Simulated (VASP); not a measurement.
Runs of VASP 6.6.1 on NbB5. All rows change the cell; the cell of one of them follows. Symmetry: P6/mmm, No. 191, hexagonal system. Conventional cell: a = 4.228 Å, b = 4.228 Å, c = 2.937 Å, α = 90.00°, β = 90.00°, γ = 120.00°. Nb (site symmetry 6/mmm) is surrounded by 18 B at 2.44 to 2.57 Å. B (site symmetry mmm) is surrounded by 8 B at 1.91 to 2.11 Å. B (site symmetry -6m2) is surrounded by 6 B at 1.91 Å. The cell was built by a generator and needn't be a form met in nature.

| task | cell | k mesh | cutoff (eV) | gap on the mesh (eV) | pressure (GPa) | relaxed volume (Å³/atom) |
| --- | --- | --- | --- | --- | --- | --- |
| single point | species swapped into the SrCu5 type (P6/mmm, No. 191) | 12 × 12 × 12 | 520 | none | -0.3 | - |
| single point | species swapped into the SrCu5 type (P6/mmm, No. 191) | 6 × 6 × 6 | 520 | none | -0.4 | - |
| relaxation of cell and atoms | relaxed from: species swapped into the SrCu5 type (P6/mmm, No. 191) | 12 × 12 × 12 | 600 | none | 0.1 | (a) |
| relaxation of cell and atoms | relaxed from: species swapped into the SrCu5 type (P6/mmm, No. 191) | 6 × 6 × 6 | 600 | none | 0.0 | 7.56 |

Alike in all rows: level PBE; potentials or basis VASP PAW PBE potentials, release 64 (Nb_sv, B); no spin polarisation; smearing gaussian 0.1 eV.

**Question.** Fill in the values left out.

**Answer.** (a) 7.57.

Caveats: the volume moved by over 15 % at a fixed basis, so the end points are rough (some runs).

A k mesh can miss the band edges, and the runs leave out spin-orbit coupling on Nb.

A gap of «none» marks a metal or a gap under the smearing width.

Wall times with 6 atoms in the input: PBE single point (2 runs), 12 to 99 s each; PBE cell relaxation (2 runs), 74 s to 3.6 min each. They ran on one MPI rank of Intel Xeon 6975P-C (Granite Rapids). Launch command: `mpirun -np 1 vasp_std > vasp.out`. Each time covers all that its run computed. The hosts were shared, so the times are rough.
